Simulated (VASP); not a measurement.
Here is the system:

```
CELL_PARAMETERS angstrom
      5.74770     0.00000     0.00000
     -2.87385     4.97765     0.00000
      0.00000     0.00000     4.63055
ATOMIC_POSITIONS crystal
  Ti 0.83931 0.66614 0.24990
  Ti 0.18552 0.33941 0.75306
  Ti 0.15887 0.83027 0.72013
  Ti 0.81656 0.17082 0.27270
  Ti 0.36136 0.17556 0.23111
  Ti 0.66075 0.82795 0.74680
  Al 0.30960 0.64894 0.27191
  Al 0.66802 0.34092 0.75440
```

Computed with PBE GGA, VASP's PBE PAW potentials (set 64) (plane waves; VASP). Settings: 300 eV cut-off, 3×3×4 Γ-centred mesh shifted by (0.5, 0.5, 0.5), Fermi-Dirac smearing of 0.10 eV, potentials Ti_sv Al.

At this cut-off the stress carries a Pulay error, which pulls relaxed volumes low.

Problem. Which forces act on the atoms, in eV/Å?

Solution. 
```
atom      Fx      Fy      Fz
----  ------  ------  ------
Ti1   -0.716   0.062  -0.242
Ti2   -0.905  -0.237   0.076
Ti3    0.678   0.316   0.937
Ti4    1.043  -0.192  -0.495
Ti5   -0.912  -0.329   0.581
Ti6   -0.386   0.076   0.377
Al7    0.814   0.519  -1.023
Al8    0.385  -0.215  -0.211
```

Problem. Give the stress tensor in GPa (positive for a compressed cell).

Solution. 
```
 2.45   0.32  -1.27
 0.32   0.58   0.19
-1.27   0.19   2.71
```
The pressure is its mean diagonal, 1.91 GPa.

The structure comes from a computed database's Ti3Al entry; how it stands against other phases isn't given here. The cell was not relaxed at this level, atoms are displaced from their ideal sites. The k-mesh is coarse (spacing up to 0.42 per Å, 2π included), so the numbers may not be converged in it.
